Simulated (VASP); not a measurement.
Input:

```xyz
3
Lattice="0.0000 3.4054 3.4054 3.4054 0.0000 3.4054 3.4054 3.4054 0.0000" Properties=species:S:1:pos:R:3 pbc="T T T"
Mg     1.7027     1.5527     1.7027
Mg     5.1081     5.1081     5.1081
Sn     6.8108     3.4054     3.4054
```

These are PBE GGA, VASP's PBE PAW potentials (set 64) (plane waves; VASP 6.6.1) values and carry that method's errors. Settings: 480 eV cut-off, 8×8×8 Γ-centred mesh, first-order Methfessel-Paxton smearing of 0.10 eV, potentials Mg Sn_d.

Problem. Give the force on each atom (eV/Å).

Solution. 
```csv
atom,Fx,Fy,Fz
Mg1,0.000,0.453,0.000
Mg2,0.000,-0.134,0.000
Sn3,0.000,-0.319,0.000
```

Problem. Give the stress tensor in GPa (positive for a compressed cell).

Solution. 
```
0.10  0.00  0.71
0.00  0.22  0.00
0.71  0.00  0.10
```
The pressure is its mean diagonal, 0.14 GPa.

The compound is Mg2Sn in the antifluorite structure. This cell was strained or had an atom moved on purpose.
